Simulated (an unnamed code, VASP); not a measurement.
**TiTeS in two plane-wave programs**

Aim: how closely do two programs agree when they are given the same cell, functional and k mesh? The cell is taken from a series of runs on this material, whose earlier steps may have relaxed, scaled, displaced or heated it; both programs get it as it stands.

Method: plane waves, with VASP 6.6.1 beside it; PBEsol, in the unnamed code.

### Step 1. The starting structure

The cell holds 3 atoms: 1 Ti, 1 S and 1 Te. Its edges and angles: a = 3.521 Å, b = 3.521 Å, c = 30.000 Å, α = 90.0°, β = 90.0°, γ = 120.0°. Vacuum lies along c.

Coordinates:

```cif
data_structure
_symmetry_space_group_name_H-M 'P 1'
_symmetry_Int_Tables_number 1
_cell_length_a 3.5206
_cell_length_b 3.5206
_cell_length_c 30.0000
_cell_angle_alpha 90.000
_cell_angle_beta 90.000
_cell_angle_gamma 120.000
_cell_volume 322.02
loop_
_atom_site_label
_atom_site_type_symbol
_atom_site_fract_x
_atom_site_fract_y
_atom_site_fract_z
_atom_site_occupancy
Ti1 Ti 0.00000 0.00000 0.33956 1
S2 S 0.33333 0.66667 0.38061 1
Te3 Te 0.66667 0.33333 0.27650 1
```

### Step 2. VASP: zone-centre phonons, PBEsol, pair 1

Second derivatives magnify differences that forces hide, and they need a tight electronic threshold.

Lines of VASP's logs that name or quote its potential files are left out.

File INCAR:

```
SYSTEM = TiTeS
PREC = Accurate
ENCUT = 500
EDIFF = 1E-08
NELM = 120
ISMEAR = 1
SIGMA = 0.2
LREAL = .FALSE.
ALGO = Normal
GGA = PS
NBANDS = 18
LASPH = .TRUE.
LORBIT = 11
LWAVE = .FALSE.
LCHARG = .FALSE.
ISIF = 2
IBRION = 8
GGA_COMPAT = .FALSE.
NELMDL = -8
KPAR = 2
```

File POSCAR:

```
TiTeS
1.0
    3.5206158462      0.0000000000      0.0000000000
   -1.7603079231      3.0489427598      0.0000000000
    0.0000000000      0.0000000000     30.0000000000
Ti S Te
1 1 1
Direct
    0.0000000000      0.0000000000      0.3395603608
    0.3333333333      0.6666666667      0.3806069914
    0.6666666667      0.3333333333      0.2764993147
```

File KPOINTS:

```
Automatic mesh
0
Gamma
15 15 1
0 0 0
```

PAW data sets: Ti_sv, S and Te (PBE family, release 64).

Command:

```bash
mpirun -np 2 vasp_std
```

Numbers of over 12 decimals in the logs are rounded to 6 here.

What it wrote:

```text
[banner, memory and clock lines left out]
running    2 mpi-ranks, on    1 nodes
 distrk:  each k-point on    1 cores,    2 groups
 distr:  one band on    1 cores,    1 groups

 POSCAR found type information on POSCAR TiS Te
 POSCAR found :  3 types and       3 ions
|                                                                             |
|               ----> ADVICE to this user running VASP <----                  |
|                                                                             |
|     You enforced a specific xc type in the INCAR file but a different       |
|     [... a line on the potential file left out ...]
|     I HOPE YOU KNOW WHAT YOU ARE DOING!                                     |
|                                                                             |

 LDA part: xc-table for (Slater+PW92), standard interpolation
 POSCAR, INCAR and KPOINTS ok, starting setup
 FFT: planning ... GRIDC
 FFT: planning ... GRID_SOFT
 FFT: planning ... GRID
 WAVECAR not read
 entering main loop
       N       E                     dE             d eps       ncg     rms          rms(c)
DAV:   1     0.163196466104E+03    0.16320E+03   -0.10340E+04  1204   0.966E+02
DAV:   2     0.156797764560E+01   -0.16163E+03   -0.15886E+03  1296   0.236E+02
DAV:   3    -0.208311494524E+02   -0.22399E+02   -0.22286E+02  1696   0.804E+01
DAV:   4    -0.219666931337E+02   -0.11355E+01   -0.11311E+01  1350   0.179E+01
DAV:   5    -0.220628045904E+02   -0.96111E-01   -0.96072E-01  1542   0.423E+00
DAV:   6    -0.220637995471E+02   -0.99496E-03   -0.99492E-03  1374   0.524E-01
DAV:   7    -0.220638304578E+02   -0.30911E-04   -0.30911E-04  1560   0.844E-02
DAV:   8    -0.220638307145E+02   -0.25668E-06   -0.25649E-06  1414   0.852E-03    0.140E+01
DAV:   9    -0.208204674706E+02    0.12434E+01   -0.32321E+01  1260   0.422E+01    0.113E+01
DAV:  10    -0.198052168416E+02    0.10153E+01   -0.23523E+01  1356   0.336E+01    0.627E+00
DAV:  11    -0.193365333701E+02    0.46868E+00   -0.24128E+00  1116   0.115E+01    0.205E+00
DAV:  12    -0.193553174468E+02   -0.18784E-01   -0.35756E-01  1398   0.398E+00    0.155E+00
DAV:  13    -0.193284364512E+02    0.26881E-01   -0.17948E-01  1210   0.329E+00    0.659E-01
DAV:  14    -0.193281457690E+02    0.29068E-03   -0.11104E-02  1102   0.892E-01    0.353E-01
[...]
DAV:  27    -0.193280619993E+02   -0.38228E-05   -0.82657E-08  1102   0.120E-03    0.529E-04
DAV:  28    -0.193280641098E+02   -0.21105E-05   -0.42345E-08  1126   0.107E-03    0.293E-04
DAV:  29    -0.193280654177E+02   -0.13080E-05   -0.21232E-08  1066   0.453E-04    0.333E-04
DAV:  30    -0.193280657798E+02   -0.36210E-06   -0.47985E-09   980   0.351E-04    0.140E-04
DAV:  31    -0.193280659445E+02   -0.16467E-06   -0.10067E-09   876   0.151E-04    0.102E-04
DAV:  32    -0.193280659728E+02   -0.28312E-07    0.19668E-10   734   0.696E-05    0.306E-05
DAV:  33    -0.193280659961E+02   -0.23275E-07    0.25127E-10   686   0.516E-05    0.244E-05
DAV:  34    -0.193280660029E+02   -0.68203E-08    0.31769E-10   622   0.272E-05
   1 F= -.19328066E+02 E0= -.19328745E+02  d E =0.203836E-02
 Linear response reoptimize wavefunctions to high precision
DAV:   1    -0.193280660050E+02   -0.20937E-08    0.32790E-10   766   0.157E-05
DAV:   2    -0.193280660049E+02    0.63665E-10    0.33136E-10   592   0.660E-06
 Linear response DOF=           6
 Linear response progress:
  Degree of freedom:   1/  6
       N       E                     dE             d eps       ncg     rms          rms(c)
RMM:   1    -0.719287299552E+00   -0.71929E+00    0.11940E+01  4068   0.134E+02
RMM:   2    -0.681918385058E+00    0.37369E-01   -0.40908E-01  7164   0.517E+00    0.221E-01
RMM:   3    -0.679194327148E+00    0.27241E-02   -0.25466E-02  8208   0.113E+00    0.111E-01
[...]
N       E                     dE             d eps       ncg     rms          rms(c)
RMM:   1    -0.807363155579E+00   -0.80736E+00    0.18782E+01   972   0.139E+02
RMM:   2    -0.763083759007E+00    0.44279E-01   -0.35219E-01  1663   0.468E+00    0.244E-01
RMM:   3    -0.761125664740E+00    0.19581E-02   -0.29698E-02  1833   0.113E+00    0.159E-01
RMM:   4    -0.762166011072E+00   -0.10403E-02   -0.18009E-02  1951   0.596E-01    0.131E-01
RMM:   5    -0.762296355960E+00   -0.13034E-03   -0.16304E-03  2005   0.276E-01    0.504E-02
RMM:   6    -0.762928057517E+00   -0.63170E-03   -0.64240E-04  2341   0.124E-01    0.155E-02
RMM:   7    -0.763150153627E+00   -0.22210E-03   -0.97038E-05  2394   0.464E-02    0.776E-03
RMM:   8    -0.763280059169E+00   -0.12991E-03   -0.26128E-05  2279   0.241E-02    0.353E-03
RMM:   9    -0.763277223491E+00    0.28357E-05   -0.58375E-06  2497   0.107E-02    0.133E-03
RMM:  10    -0.763298181461E+00   -0.20958E-04   -0.12731E-06  2418   0.574E-03    0.356E-04
RMM:  11    -0.763303032196E+00   -0.48507E-05   -0.77178E-08  2509   0.282E-03    0.178E-04
RMM:  12    -0.763304580902E+00   -0.15487E-05    0.10547E-06  2478   0.153E-03    0.102E-04
RMM:  13    -0.763305622409E+00   -0.10415E-05    0.11872E-07  2236   0.101E-03    0.101E-04
RMM:  14    -0.763304220961E+00    0.14014E-05    0.22195E-07  2346   0.619E-04    0.106E-04
RMM:  15    -0.763306722787E+00   -0.25018E-05   -0.59472E-08  2231   0.418E-04    0.304E-05
[...]
RMM:  12    -0.101845918992E+00    0.66024E-07   -0.13176E-06 10945   0.440E-04    0.587E-05
RMM:  13    -0.101845867130E+00    0.51861E-07   -0.85733E-07 10790   0.257E-04    0.129E-05
RMM:  14    -0.101845912641E+00   -0.45510E-07   -0.54891E-07 11065   0.142E-04    0.814E-06
RMM:  15    -0.101845956460E+00   -0.43820E-07   -0.18465E-07 10859   0.824E-05    0.257E-06
RMM:  16    -0.101845973899E+00   -0.17439E-07   -0.10112E-07 11116   0.461E-05    0.141E-06
RMM:  17    -0.101845978224E+00   -0.43253E-08   -0.52372E-08 10681   0.260E-05    0.138E-06
 first order change of Fermi-energy   0.30878E-03
 force on displaced ion       2 direction 1 :  -5.539   0.001   0.002
 Linear response progress:
  Degree of freedom:   4/  6
       N       E                     dE             d eps       ncg     rms          rms(c)
RMM:   1    -0.161554911309E+00   -0.16155E+00   -0.13683E-01  2396   0.197E+00
RMM:   2    -0.144996511391E+00    0.16558E-01   -0.12267E-02  1962   0.571E-01    0.192E-01
RMM:   3    -0.145368176244E+00   -0.37166E-03   -0.21501E-03  1748   0.347E-01    0.177E-01
RMM:   4    -0.145102609575E+00    0.26557E-03   -0.66239E-04  1811   0.239E-01    0.716E-02
RMM:   5    -0.145246178253E+00   -0.14357E-03   -0.24726E-04  1966   0.964E-02    0.357E-02
RMM:   6    -0.145271265645E+00   -0.25087E-04   -0.95570E-05  2146   0.571E-02    0.165E-02
RMM:   7    -0.145235487433E+00    0.35778E-04   -0.23206E-05  2341   0.278E-02    0.688E-03
RMM:   8    -0.145228055941E+00    0.74315E-05   -0.77319E-06  2345   0.134E-02    0.240E-03
RMM:   9    -0.145233409535E+00   -0.53536E-05   -0.15240E-06  2460   0.616E-03    0.142E-03
RMM:  10    -0.145234355296E+00   -0.94576E-06    0.84079E-06  2412   0.323E-03    0.390E-04
RMM:  11    -0.145232368837E+00    0.19865E-05    0.47794E-06  2393   0.165E-03    0.163E-04
RMM:  12    -0.145230924421E+00    0.14444E-05   -0.16561E-06  2351   0.950E-04    0.173E-04
RMM:  13    -0.145230595514E+00    0.32891E-06    0.16380E-07  2243   0.622E-04    0.159E-04
RMM:  14    -0.145229823807E+00    0.77171E-06    0.38355E-07  2151   0.544E-04    0.107E-04
RMM:  15    -0.145229828986E+00   -0.51796E-08    0.65513E-07  2365   0.249E-04    0.343E-05
RMM:  16    -0.145229663815E+00    0.16517E-06    0.41217E-07  2327   0.163E-04    0.208E-05
RMM:  17    -0.145229648809E+00    0.15005E-07    0.11073E-07  2370   0.953E-05    0.140E-05
RMM:  18    -0.145229656375E+00   -0.75656E-08    0.11158E-07  2339   0.608E-05    0.160E-05
RMM:  19    -0.145229660842E+00   -0.44676E-08    0.93976E-08  2181   0.496E-05    0.521E-06
 first order change of Fermi-energy  -0.13406E+01
 force on displaced ion       2 direction 3 :  -0.000   0.000  -8.415
 Linear response progress:
  Degree of freedom:   5/  6
       N       E                     dE             d eps       ncg     rms          rms(c)
RMM:   1    -0.396804749415E-01   -0.39680E-01   -0.99979E-03  9701   0.906E-01
RMM:   2    -0.376231167217E-01    0.20574E-02   -0.34767E-03  8361   0.292E-01    0.680E-02
RMM:   3    -0.377698970470E-01   -0.14678E-03   -0.74216E-04  9443   0.107E-01    0.388E-02
RMM:   4    -0.378204837995E-01   -0.50587E-04   -0.12346E-04 10059   0.407E-02    0.272E-02
RMM:   5    -0.379076171617E-01   -0.87133E-04   -0.28128E-05  8927   0.269E-02    0.309E-03
RMM:   6    -0.379018274867E-01    0.57897E-05   -0.10343E-05  9856   0.121E-02    0.198E-03
RMM:   7    -0.378998117913E-01    0.20157E-05   -0.21867E-06  9612   0.620E-03    0.155E-03
RMM:   8    -0.378984454262E-01    0.13664E-05   -0.70366E-08  9727   0.328E-03    0.470E-04
RMM:   9    -0.378981492343E-01    0.29619E-06   -0.11461E-06 10794   0.158E-03    0.194E-04
RMM:  10    -0.378981578303E-01   -0.85961E-08    0.51815E-07 10879   0.720E-04    0.854E-05
RMM:  11    -0.378982490304E-01   -0.91200E-07   -0.40477E-08 10800   0.387E-04    0.285E-05
RMM:  12    -0.378982617824E-01   -0.12752E-07    0.37556E-07 10898   0.207E-04    0.124E-05
RMM:  13    -0.378982879563E-01   -0.26174E-07   -0.31819E-09 10922   0.115E-04    0.414E-06
RMM:  14    -0.378982900960E-01   -0.21397E-08    0.11171E-07 10977   0.627E-05    0.149E-06
RMM:  15    -0.378982908305E-01   -0.73448E-09   -0.12620E-08 10797   0.346E-05    0.143E-06
 first order change of Fermi-energy   0.33260E-03
 force on displaced ion       3 direction 1 :  -2.637   0.000  -0.001
 Linear response progress:
  Degree of freedom:   6/  6
       N       E                     dE             d eps       ncg     rms          rms(c)
RMM:   1    -0.887873785512E-01   -0.88787E-01    0.21418E-02  2270   0.120E+00
RMM:   2    -0.864217590324E-01    0.23656E-02   -0.49423E-03  2003   0.345E-01    0.115E-01
RMM:   3    -0.865436552909E-01   -0.12190E-03   -0.96288E-04  1959   0.185E-01    0.956E-02
RMM:   4    -0.865446308075E-01   -0.97552E-06   -0.34266E-04  2021   0.131E-01    0.633E-02
RMM:   5    -0.865516584509E-01   -0.70276E-05   -0.10561E-04  1987   0.673E-02    0.486E-02
RMM:   6    -0.866017252874E-01   -0.50067E-04   -0.50999E-05  1985   0.566E-02    0.118E-02
RMM:   7    -0.866023195821E-01   -0.59429E-06   -0.27031E-05  2347   0.276E-02    0.798E-03
RMM:   8    -0.866047689491E-01   -0.24494E-05   -0.62814E-06  2398   0.137E-02    0.275E-03
RMM:   9    -0.866044141135E-01    0.35484E-06   -0.87421E-06  2428   0.600E-03    0.290E-03
RMM:  10    -0.866043597058E-01    0.54408E-07   -0.16332E-06  2504   0.282E-03    0.346E-03
RMM:  11    -0.866048165773E-01   -0.45687E-06   -0.22686E-06  2387   0.151E-03    0.343E-03
RMM:  12    -0.866065568929E-01   -0.17403E-05   -0.10682E-06  2143   0.143E-03    0.222E-03
RMM:  13    -0.866073548420E-01   -0.79795E-06   -0.97745E-07  2191   0.964E-04    0.149E-03
RMM:  14    -0.866083081888E-01   -0.95335E-06   -0.39861E-07  2089   0.922E-04    0.603E-04
RMM:  15    -0.866090025577E-01   -0.69437E-06   -0.39790E-07  2055   0.730E-04    0.494E-05
RMM:  16    -0.866095864221E-01   -0.58386E-06   -0.79831E-08  2114   0.424E-04    0.385E-04
RMM:  17    -0.866096446697E-01   -0.58248E-07   -0.31720E-07  2106   0.183E-04    0.254E-04
RMM:  18    -0.866096583205E-01   -0.13651E-07   -0.28172E-07  2095   0.272E-04    0.250E-05
RMM:  19    -0.866096770810E-01   -0.18761E-07   -0.23062E-07  2229   0.791E-05    0.384E-05
RMM:  20    -0.866096931513E-01   -0.16070E-07   -0.46260E-08  2161   0.642E-05    0.112E-05
RMM:  21    -0.866096962021E-01   -0.30508E-08   -0.88858E-08  2275   0.344E-05    0.572E-06
 first order change of Fermi-energy  -0.78986E+00
 force on displaced ion       3 direction 3 :  -0.000   0.000  -8.761
 Linear response finished
```

Parts of OUTCAR (step 2):

```text
ion  position               nearest neighbor table
   1  0.000  0.000  0.340-   2 2.38   2 2.38   2 2.38   3 2.78   3 2.78   3 2.78
   2  0.333  0.667  0.381-   1 2.38   1 2.38   1 2.38
   3  0.667  0.333  0.276-   1 2.78   1 2.78   1 2.78

  LATTYP: Found a hexagonal cell.
 ALAT       =     3.5206158462
 C/A-ratio  =     8.5212364287

 Subroutine GETGRP returns: Found  6 space group operations
 (whereof  6 operations were pure point group operations)

The static configuration has the point symmetry C_3v.

 Found     27 irreducible k-points:

   k-points           NKPTS =     27   k-points in BZ     NKDIM =     27   number of bands    NBANDS=     18

   dimension x,y,z NGX =    28 NGY =   28 NGZ =  224
   dimension x,y,z NGXF=    56 NGYF=   56 NGZF=  448

   ENCUT  =  500.0 eV  36.75 Ry    6.06 a.u.   6.42  6.42 54.70*2*pi/ulx,y,z

   NELECT =      24.0000    total number of electrons

 k-points in reciprocal lattice and weights: Automatic mesh
   0.00000000  0.00000000  0.00000000       0.004
   0.06666667 -0.00000000  0.00000000       0.027
   0.13333333  0.00000000  0.00000000       0.027
   0.20000000 -0.00000000  0.00000000       0.027
   0.26666667  0.00000000  0.00000000       0.027
   0.33333333 -0.00000000  0.00000000       0.027
   0.40000000 -0.00000000  0.00000000       0.027
   0.46666667 -0.00000000  0.00000000       0.027
   0.06666667  0.06666667  0.00000000       0.027
[...]
0.33333333  0.26666667  0.00000000       0.053
   0.33333333  0.33333333  0.00000000       0.009

 average (electrostatic) potential at core
       1 -83.8867       2 -94.1640       3 -96.5406

  Total        0.0162367      0.0162367      0.0489359      0.0000000      0.0000000      0.0000000
  in kB        0.0807826      0.0807826      0.2434720      0.0000000      0.0000000      0.0000000
  external PRESSURE =       0.1350124 kB  Pullay stress =       0.0000000 kB

  energy-cutoff  :      500.00
  volume of cell :      322.02
      direct lattice vectors                 reciprocal lattice vectors
     3.520615846  0.000000000  0.000000000     0.284041214  0.163991272  0.000000000
    -1.760307923  3.048942760  0.000000000     0.000000000  0.327982543  0.000000000
     0.000000000  0.000000000 30.000000000     0.000000000  0.000000000  0.033333333

 POSITION                                       TOTAL-FORCE (eV/Angst)
 -----------------------------------------------------------------------------------
      0.00000      0.00000     10.18681        -0.000000      0.000000      0.003244
     -0.00000      2.03263     11.41821         0.000000     -0.000000      0.019890
      1.76031      1.01631      8.29498         0.000000     -0.000000     -0.023134
 -----------------------------------------------------------------------------------
    total drift:                                0.000000     -0.000000     -0.000040

 Eigenvectors and eigenvalues of the dynamical matrix
 ----------------------------------------------------

   1 f  =   11.045246 THz    69.399327 2PiTHz  368.429749 cm-1    45.679446 meV
             X         Y         Z           dx          dy          dz
      0.000000  0.000000 10.186811     0.000000    0.000000    0.769301
     -0.000000  2.032629 11.418210     0.000000    0.000000   -0.618081
      1.760308  1.016314  8.294979    -0.000000   -0.000000   -0.161717

   2 f  =    7.977704 THz    50.125391 2PiTHz  266.107552 cm-1    32.993117 meV
             X         Y         Z           dx          dy          dz
      0.000000  0.000000 10.186811    -0.000001   -0.619434    0.000000
     -0.000000  2.032629 11.418210     0.000001    0.784911    0.000000
      1.760308  1.016314  8.294979    -0.000000   -0.014702    0.000000

   3 f  =    7.977704 THz    50.125391 2PiTHz  266.107552 cm-1    32.993117 meV
             X         Y         Z           dx          dy          dz
      0.000000  0.000000 10.186811     0.619434   -0.000001    0.000000
     -0.000000  2.032629 11.418210    -0.784911    0.000001   -0.000000
      1.760308  1.016314  8.294979     0.014702   -0.000000   -0.000000

   4 f  =    6.150160 THz    38.642593 2PiTHz  205.147247 cm-1    25.435005 meV
             X         Y         Z           dx          dy          dz
      0.000000  0.000000 10.186811     0.000000   -0.000000   -0.420967
     -0.000000  2.032629 11.418210     0.000000    0.000000   -0.680795
      1.760308  1.016314  8.294979    -0.000000    0.000000    0.599420

   5 f  =    3.621018 THz    22.751528 2PiTHz  120.784162 cm-1    14.975321 meV
             X         Y         Z           dx          dy          dz
      0.000000  0.000000 10.186811     0.000003    0.621596    0.000000
     -0.000000  2.032629 11.418210     0.000002    0.478939    0.000000
      1.760308  1.016314  8.294979    -0.000003   -0.619868    0.000000

   6 f  =    3.621018 THz    22.751528 2PiTHz  120.784162 cm-1    14.975321 meV
             X         Y         Z           dx          dy          dz
      0.000000  0.000000 10.186811    -0.621596    0.000003    0.000000
     -0.000000  2.032629 11.418210    -0.478939    0.000002    0.000000
      1.760308  1.016314  8.294979     0.619868   -0.000003    0.000000

   7 f/i=    0.003011 THz     0.018916 2PiTHz    0.100422 cm-1     0.012451 meV
             X         Y         Z           dx          dy          dz
      0.000000  0.000000 10.186811     0.000000   -0.000000    0.480586
     -0.000000  2.032629 11.418210     0.000000   -0.000000    0.393057
      1.760308  1.016314  8.294979     0.000000   -0.000000    0.783928

   8 f/i=    0.005051 THz     0.031738 2PiTHz    0.168490 cm-1     0.020890 meV
             X         Y         Z           dx          dy          dz
      0.000000  0.000000 10.186811     0.063295   -0.475304   -0.000000
     -0.000000  2.032629 11.418210     0.051891   -0.389667   -0.000000
      1.760308  1.016314  8.294979     0.103565   -0.777703   -0.000000

   9 f/i=    0.005051 THz     0.031738 2PiTHz    0.168490 cm-1     0.020890 meV
             X         Y         Z           dx          dy          dz
      0.000000  0.000000 10.186811    -0.475304   -0.063295   -0.000000
     -0.000000  2.032629 11.418210    -0.389667   -0.051891   -0.000000
      1.760308  1.016314  8.294979    -0.777703   -0.103565   -0.000000

 ELASTIC MODULI CONTR FROM IONIC RELAXATION (kBar)
 Direction    XX          YY          ZZ          XY          YZ          ZX
 --------------------------------------------------------------------------------
 XX        -101.6772    -60.5311   -125.6191     -0.0000     43.4178      0.0000
 YY         -60.5311   -101.6772   -125.6191      0.0000    -43.4178      0.0000
 ZZ        -125.6191   -125.6191   -238.1613     -0.0000      0.0000      0.0000
 XY          -0.0000      0.0000     -0.0000    -20.5730      0.0000     39.8875
 YZ          43.4178    -43.4178      0.0000      0.0000   -119.6102      0.0000
 ZX           0.0000      0.0000      0.0000     39.8875      0.0000    -91.5917
 --------------------------------------------------------------------------------
```

[end of part 1 of 2]

[Lines on the potential files, build, host, timing and source positions are cut from VASP's logs without a mark.]

[Logs are printed without paths, hosts, clocks, repeated set-up lines and the standing remarks that a program may print on its own settings, such as how far it seeks lower states.]

[Hosts, paths, dates, database ids (printed as entryN), source tags and the programs' standing remarks are cut or masked in the printed files.]

[VASP runs that did not converge can be left out without a line of their own.]
